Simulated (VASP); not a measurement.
Relaxed, unreconstructed slabs of SnTe (rock salt). All values below come from PBEsol GGA, VASP's PBE PAW potentials (set 64) (plane waves; VASP).

Slab and bulk use different k-meshes, so the surface energy is good to a few per cent at best.

### Question
Order the faces (100) [8 atoms], (110) [12 atoms] by surface energy, lowest first.

### Answer
(100) [8 atoms] (0.23 J/m²), (110) [12 atoms] (0.29 J/m²)

The cell is a thin slab with vacuum, built from SnTe (rock salt, which distorts at low temperature).
